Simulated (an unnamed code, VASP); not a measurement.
# CdS: VASP beside the unnamed code, part 2 of 3

One calculation is typed for both programs; each brings its own data sets. How far apart do they land? The cell is taken from a series of runs on this material, whose earlier steps may have relaxed, scaled, displaced or heated it; both programs get it as it stands.

VASP 6.6.1 and the unnamed code.

So far: Set-up; VASP: zone-centre phonons, PBE, pair 1.

## Step 3: unnamed code: zone-centre phonons, PBE, pair 1

Level of this step: the unnamed code beside VASP: Kohn-Sham DFT, plane waves, PBE (unnamed code).

The unnamed code runs on its PAW soft_1 files.

The same cell, functional and mesh now go to the unnamed code, which takes its cutoff from its data sets.

File input.yaml:

```yaml
crystal:
  lattice:
    - [4.1226453208, 0.0, 0.0]
    - [-2.0613226604, 3.5703155786, 0.0]
    - [0.0, 0.0, 23.8]
  atoms:
    - { symbol: Cd, position: [0.3333333333, 0.6666666667, 0.4201680672] }
    - { symbol: S, position: [0.6666666667, 0.3333333333, 0.4201680672] }
  periodic: [true, true, false]
kpoints:
  mp_grid: { grid: [9, 9, 1] }
hamiltonian:
  xc: pbe
  pseudopotentials: { kind: paw, paw: { folder: soft_1 } }
scf:
  occupations: { method: fixed }
output:
  eigenvalues: true
phonons:
  method: dfpt
```

Started as:

```sh
$ dft run input.yaml --threads 4 --pin off --max-ram 16384MiB --backend cpu --events-out ev --progress --plain --runs-dir out
```

Numbers of over 12 decimals in the logs are rounded to 6 here.

The log of the run:

```text
Warning: crystal.symmetry: narrowed to the stabiliser of the run's FFT grids — unitary ops 12 → 6. A phonons.method: dfpt run fills in the rows of the dynamical matrix that it does not solve by its symmetry operations, which is exact only for operations that map its FFT grids onto themselves: filled in by any other, the frequencies could depend on the order in which like atoms are typed, or, by more than the grids' own error, on where the crystal sits among the grids' points. Excluded: 6 operations. The run can therefore solve more perturbations, solve them on more k-points, or both, and cost more. [rest of the remark cut]
Engine: dft, aarch64-unknown-linux-gnu
Pseudopotentials: kind: paw
Pseudopotential: Cd, paw, valence charge 20, recommended cutoff 420 eV (normal), soft_1/Cd.paw
Pseudopotential: S, paw, valence charge 6, recommended cutoff 420 eV (normal), soft_1/S.paw
Functional definition: PBE
  parameter kappa = 0.804
  parameter beta = 0.066725
  exchange = pbe_x(kappa = kappa, mu = beta*pi^2/3)
  correlation = pbe_c(beta = beta)
Crystal: 2 atoms, lattice volume = 350.316 Å³
Basis set: ecut = 420 eV, 6787 PW (Γ), exchange–correlation on 60×60×320 points (8 copies of the dense FFT grid, shifted against one another)
Bands: 17, of which v1, the nominal top of the filled ones, is band 13 counted from 1 (12 counted from 0)
Symmetry: 12 space group operations
k-points: 25 of 81 (irreducible under 2 space group operations, time reversal used)
Non-local potential: Cd, projectors of the file, l = 0: 3, l = 1: 2, l = 2: 2, l = 3: 1
Non-local potential: S, projectors of the file, l = 0: 2, l = 1: 2, l = 2: 1
PAW form: soft (Blöchl's): semilocal exchange-correlation on the pseudo side does not see the compensation charge
PAW one-centre angular grid: Cd, 590 points (default); XC on 64 Gauss nodes
PAW one-centre angular grid: S, 110 points (default); XC on 64 Gauss nodes
Initial density: superposition of atomic densities (neutral atoms: chi_scale 0, normalization atom)
Initial wavefunctions: pseudopotential atomic-orbital guess
Functional: x = pbe(κ = 0.804, μ = 0.219515), c = pbe(β = 0.066725)
SCF iter   1: F=—  HF=-9158.100203 eV  |F-HF|=—  |Δ(HF+E_count)|=         —  Δρ=1.75e-2  dr2=2.34e0  ethr=3.10e-3  ⟨swp⟩=7.5  Hψ=2500  notcnv=0  defer=49
preconditioner: auto → Resta (q_TF=auto, 1.769 Å⁻¹)  ε∞=1.5  [insulator: Δε(μ)=2.457 eV  Ē_g=11.453 eV  n_scr=18 (ndim 8)  ℏωp=8.4 eV  f_vac=0.806  ε∞_Penn≈1.5  vacuum switching on, ρ_ref=9.5e-3 e/Å³]
SCF iter   2: F=—  HF=-9157.360145 eV  |F-HF|=—  |Δ(HF+E_count)|=   7.40e-1  Δρ=7.13e-3  dr2=1.14e-1  ethr=3.10e-3  ⟨swp⟩=4.1  Hψ=1086  notcnv=0  defer=50
SCF iter   3: F=—  HF=-9157.334338 eV  |F-HF|=—  |Δ(HF+E_count)|=   2.58e-2  Δρ=2.88e-3  dr2=2.54e-2  ethr=4.39e-4  ⟨swp⟩=3.3  Hψ=1129  notcnv=0  defer=50
SCF iter   4: F=—  HF=-9157.333776 eV  |F-HF|=—  |Δ(HF+E_count)|=   5.62e-4  Δρ=1.68e-3  dr2=7.63e-3  ethr=9.76e-5  ⟨swp⟩=2.9  Hψ=722  notcnv=0  defer=48
SCF iter   5: F=—  HF=-9157.331976 eV  |F-HF|=—  |Δ(HF+E_count)|=   1.80e-3  Δρ=3.44e-4  dr2=3.19e-4  ethr=2.93e-5  ⟨swp⟩=3.6  Hψ=992  notcnv=0  defer=50
SCF iter   6: F=—  HF=-9157.331976 eV  |F-HF|=—  |Δ(HF+E_count)|=   2.26e-7  Δρ=5.76e-5  dr2=1.06e-5  ethr=1.23e-6  ⟨swp⟩=2.8  Hψ=851  notcnv=0  defer=50
SCF iter   7: F=—  HF=-9157.331967 eV  |F-HF|=—  |Δ(HF+E_count)|=   9.48e-6  Δρ=3.59e-6  dr2=6.11e-8  ethr=4.09e-8  ⟨swp⟩=2.6  Hψ=840  notcnv=0  defer=50
SCF iter   8: F=—  HF=-9157.331995 eV  |F-HF|=—  |Δ(HF+E_count)|=   2.86e-5  Δρ=1.03e-6  dr2=4.73e-9  ethr=2.35e-10  ⟨swp⟩=3.6  Hψ=903  notcnv=0  defer=50
SCF iter   9: F=-9157.331995 eV  HF=-9157.331995 eV  |F-HF|=2.91e-11  |Δ(HF+E_count)|=  3.58e-10  Δρ=1.12e-7  dr2=3.04e-11  ethr=1.00e-12  ⟨swp⟩=21.7  Hψ=5163  notcnv=0
SCF 1 converged in 9 iterations: F = -9157.331995 eV  dr2 = 3.04e-11
  greatest PAW one-centre occupation: 1.000 electrons in one spin orbital (limit 2), on the Cd atom at site 0 (counted from 0), in its partial waves of l = 0
DFPT response loops at Γ: preconditioner auto → none (the input reference at scf.mixing.eps_inf says where Resta's filter doesn't serve); β = 0.50; Broyden in place of MSR1
SCF converged after 9 iterations
Free energy (F): -9157.331995 eV
Harris-Foulkes:  -9157.331995 eV  (|F-HF|=2.91e-11)
Internal energy: -9157.331995 eV  (E = F + TS)
E sigma→0 (E₀):  -9157.331995 eV
Fermi energy:    -5.548054 eV
--- Per-component energies (eV) ---
  E_band       = -830.992938
  E_kinetic    = 547.115351
  E_local      = -26137.985114  (includes V_loc(G=0)·N_el)
  E_nonlocal   = 153.951559
  E_hartree    = 12725.278306
  E_xc         = -245.897511
  E_vxc        = -279.238072  (∫ρ·V_xc dr)
  E_paw        = -4706.978019  (= ΣΔE_a)
  E_vpaw       = -565.393670  (= ΣTr[D̂ρ^β])
  E_aug_tail   = 0.000340  (compensation charges beyond the density's cutoff)
  E_ewald      = 8507.183092
  E_smearing   = -0.000000  (= −TS)
  E_closure    = 0.000000  (closes the sum)
  Σ components = -9157.331995   (vs F -9157.331995, Δ=0.00e0)
--- Band table (eV; the first three rows and the last of 25) ---
  k-point 0: bands = [... 9 lower, -12.6058, -7.1640, -5.5481, -5.5481, -3.7254, -0.5693 (-0.5717°), -0.3842, 0.5709]
  k-point 1: bands = [... 9 lower, -12.5940, -7.0518, -6.3225, -5.7661, -3.0618, -0.5218 (-0.5232°), -0.2227, 0.6562]
  k-point 2: bands = [... 9 lower, -12.5619, -7.5788, -6.7495, -6.2659, -2.1860, -0.5057 (-0.5059°), 0.1346, 0.9024]
  k-point 24: bands = [... 9 lower, -12.4333, -8.9005, -7.5544, -6.1797, -0.8036, -0.7105, 0.9067, 1.6969]
  ° read free of the cell's end (the report's vacuum.weakly_bound_levels)
--- Phonons (Γ-DFPT): 4 representative perturbations + reference, on 25 of 81 k-points (Σ response iterations 16) ---
  ASR residual: 9.738e-5 → 0.000e0 eV/Å²; symmetrization residual: 9.885e-6 eV/Å²
  The last average, over the group as it would stand without the narrowing to the FFT grids, took up to 3.973e-16 eV/Å² of the zone centre's force constants
  ASR residual per site (eV/Å²): 2.80e-5 9.74e-5
  Γ frequencies (cm⁻¹): -51.28 0.00 0.00 0.00 342.08 342.08
  non-analytic LO–TO correction: not included (Born effective charges unavailable; polar crystals: no LO–TO splitting at Γ)
```

Elapsed: 22 s, on 4 threads of Arm Neoverse V1, shared host; peak memory 0.96 GiB.

Reading the cycles: dr2 is the Hartree energy of the density residual (eV), the measure of convergence; HF is the Harris–Foulkes estimate of the energy, which meets the free energy F at convergence.

## Step 4: Differences

Known differences besides the potentials themselves: fixed occupations in the unnamed code, narrow Gaussian smearing in VASP; the unnamed code cuts the interaction across the vacuum, VASP repeats the sheet without a dipole correction; the data sets hold 26 valence electrons in the unnamed code (on its PAW soft_1 files) and 18 in VASP; the cutoff is 420 eV in the unnamed code and 500 eV in VASP. Total energies have different zeros and are not compared.

Compared:

```tsv
quantity	unnamed code	VASP	difference
optical mode 1 (imaginary, printed as negative) (cm⁻¹)	-51.3	-63.6	+12.3
optical mode 2 to 3 (cm⁻¹)	342.1	346.7	-1.34 %
```

Modes are paired by rising frequency, not by their patterns, so a pair may set unlike modes beside each other; they are those without the splitting of longitudinal modes. Where the cell holds vacuum, a pressure given here is an average over it and none of the material.

## Step 5: Other set-ups

Further runs change the set-up of one program: the unnamed code's method, potentials or start, or VASP's data sets, cutoff or form of LDA. The table gives the unnamed code less VASP for each quantity, since a change that brings one quantity closer may part another.

```tsv
run	optical mode 1 (imaginary, printed as negative) (cm⁻¹)	optical mode 2 to 3 (%)
as above	12	-1.3
VASP with the data sets Cd_sv_GW and S and a cutoff of 540 eV	4.9	0.28
```

## Step 6: unnamed code: zone-centre phonons, PBE, pair 2

Second derivatives magnify differences that forces hide, and they need a tight electronic threshold.

The cell is taken from a series of runs on this material, whose earlier steps may have relaxed, scaled, displaced or heated it; both programs get it as it stands.

input.yaml, as its differences from that of step 3:

```diff
@@ -2,4 +2,4 @@
   lattice:
-    - [4.1226453208, 0.0, 0.0]
-    - [-2.0613226604, 3.5703155786, 0.0]
+    - [4.1651468189, 0.0, 0.0]
+    - [-2.0825734095, 3.6071229557, 0.0]
     - [0.0, 0.0, 23.8]
```

The log of the run:

```text
[...]
Crystal: 2 atoms, lattice volume = 357.576 Å³
Basis set: ecut = 420 eV, 6901 PW (Γ), exchange–correlation on 60×60×320 points (8 copies of the dense FFT grid, shifted against one another)
Bands: 17, of which v1, the nominal top of the filled ones, is band 13 counted from 1 (12 counted from 0)
Symmetry: 12 space group operations
[...]
k-point 24: bands = [... 9 lower, -12.4601, -8.8777, -7.5255, -6.1631, -0.8725, -0.8350, 0.8257, 1.6246]
  ° read free of the cell's end (the report's vacuum.weakly_bound_levels)
[...]
ASR residual: 9.790e-5 → 0.000e0 eV/Å²; symmetrization residual: 1.159e-5 eV/Å²
[...]
ASR residual per site (eV/Å²): 9.79e-5 5.18e-5
  Γ frequencies (cm⁻¹): -17.63 0.00 0.00 0.00 323.72 323.72
[...]
[key lines of the parts left out:]
SCF converged after 9 iterations
Free energy (F): -9157.373067 eV
Fermi energy:    -5.630682 eV
```

The job ended after 22 s (4 threads of Arm Neoverse V1, shared host; peak memory 0.97 GiB).

## Step 7: VASP: zone-centre phonons, PBE, pair 2

The same cell, functional and mesh now go to VASP, with its own data sets.

File INCAR:

```
SYSTEM = CdS
PREC = Accurate
ENCUT = 500
EDIFF = 1E-08
NELM = 120
ISMEAR = 0
SIGMA = 0.01
LREAL = .FALSE.
ALGO = Normal
GGA = PE
NBANDS = 15
LORBIT = 11
LWAVE = .FALSE.
LCHARG = .FALSE.
ISIF = 2
IBRION = 8
LASPH = .TRUE.
GGA_COMPAT = .FALSE.
EFERMI = MIDGAP
NELMDL = -8
KPAR = 2
```

File POSCAR:

```
CdS
1.0
    4.1651468189      0.0000000000      0.0000000000
   -2.0825734095      3.6071229557      0.0000000000
    0.0000000000      0.0000000000     23.8000000000
Cd S
1 1
Direct
    0.3333333333      0.6666666667      0.4201680672
    0.6666666666      0.3333333334      0.4201680672
```

File KPOINTS:

```
Automatic mesh
0
Gamma
9 9 1
0 0 0
```

PAW data sets: Cd and S (PBE family, release 64).

Started as:

```sh
$ mpirun -np 2 vasp_std
```

The log of the run:

```text
[... set-up lines as in an earlier step ...]
 entering main loop
       N       E                     dE             d eps       ncg     rms          rms(c)
DAV:   1     0.142913567006E+03    0.14291E+03   -0.52939E+03   360   0.782E+02
DAV:   2     0.969382721899E+01   -0.13322E+03   -0.12255E+03   481   0.189E+02
DAV:   3    -0.600907830296E+01   -0.15703E+02   -0.15555E+02   388   0.783E+01
DAV:   4    -0.637207670821E+01   -0.36300E+00   -0.36238E+00   487   0.123E+01
[...]
DAV:  26    -0.561012335269E+01   -0.79307E-07   -0.80041E-10   320   0.161E-04    0.900E-05
DAV:  27    -0.561012337135E+01   -0.18661E-07   -0.21052E-11   313   0.613E-05    0.185E-05
DAV:  28    -0.561012337667E+01   -0.53160E-08    0.19197E-10   292   0.372E-05
   1 F= -.56101234E+01 E0= -.56101234E+01  d E =0.000000E+00
 Linear response reoptimize wavefunctions to high precision
DAV:   1    -0.561012337729E+01   -0.61868E-09    0.24670E-10   320   0.988E-06
DAV:   2    -0.561012337725E+01    0.32742E-10    0.26068E-10   383   0.348E-06
 Linear response DOF=           4
 Linear response progress:
[...]
RMM:  10    -0.107352025712E+00   -0.33434E-06   -0.19311E-08  2196   0.855E-05    0.359E-05
RMM:  11    -0.107352157097E+00   -0.13139E-06    0.44256E-08  2183   0.724E-05    0.867E-06
RMM:  12    -0.107352147677E+00    0.94198E-08    0.53112E-08  2206   0.406E-05    0.330E-06
 first order change of Fermi-energy   0.71884E+00
 force on displaced ion       2 direction 1 :  -9.885   0.000   0.000
 Linear response progress:
  Degree of freedom:   4/  4
       N       E                     dE             d eps       ncg     rms          rms(c)
RMM:   1    -0.134667037279E+00   -0.13467E+00    0.70025E-03   797   0.166E+00
RMM:   2    -0.131959880219E+00    0.27072E-02   -0.43155E-03   577   0.350E-01    0.617E-02
RMM:   3    -0.132127263539E+00   -0.16738E-03   -0.23386E-04   653   0.836E-02    0.475E-02
RMM:   4    -0.132210674440E+00   -0.83411E-04   -0.29357E-05   670   0.245E-02    0.317E-02
[...]
RMM:  22    -0.132235302092E+00   -0.38865E-09   -0.11910E-07   521   0.256E-05    0.147E-07
RMM:  23    -0.132235301787E+00    0.30464E-09   -0.11778E-07   502   0.255E-05    0.111E-07
RMM:  24    -0.132235301702E+00    0.85729E-10   -0.12171E-07   500   0.255E-05    0.648E-08
 first order change of Fermi-energy  -0.30982E-03
 force on displaced ion       2 direction 3 :  -0.000   0.000   0.147
 Linear response finished
```

Hardware: 2 MPI ranks of Intel Xeon Platinum 8375C at 2.90GHz (Ice Lake), shared host.

OUTCAR, selected parts (step 7):

```text
  Total        1.7473005      1.7473005     -0.0103503     -0.0000000      0.0000000      0.0000000
  in kB        7.8290663      7.8290663     -0.0463762     -0.0000000      0.0000000      0.0000000
  external PRESSURE =       5.2039188 kB  Pullay stress =       0.0000000 kB

 POSITION                                       TOTAL-FORCE (eV/Angst)
 -----------------------------------------------------------------------------------
     -0.00000      2.40475     10.00000         0.000000     -0.000000     -0.000000
      2.08257      1.20237     10.00000        -0.000000      0.000000      0.000000
 -----------------------------------------------------------------------------------
    total drift:                               -0.000000      0.000000      0.000104

[... 1 part as in an earlier step ...]

[... 1 further part left out ...]
```

## Step 8: Side by side

What differs besides the data sets and the points named for the pairs above, as far as they apply: the data sets hold 26 valence electrons in the unnamed code (on its PAW soft_1 files) and 18 in VASP. Total energies have different zeros and are not compared.

Both answers:

```tsv
quantity	unnamed code	VASP	difference
optical mode 1 (imaginary, printed as negative) (cm⁻¹)	-17.6	-39.9	+22.2
optical mode 2 to 3 (cm⁻¹)	323.7	328.1	-1.34 %
```

Modes are paired by rising frequency, not by their patterns, so a pair may set unlike modes beside each other; they are those without the splitting of longitudinal modes. Where the cell holds vacuum, a pressure given here is an average over it and none of the material.

(Part 2 of 3 ends here.)

[Lines on the potential files, build, host, timing and source positions are cut from VASP's logs without a mark.]

[Logs are printed without paths, hosts, clocks, repeated set-up lines and the standing remarks that a program may print on its own settings, such as how far it seeks lower states.]

[Hosts, paths, dates, database ids (printed as entryN), source tags and the programs' standing remarks are cut or masked in the printed files.]

[VASP runs that did not converge can be left out without a line of their own.]
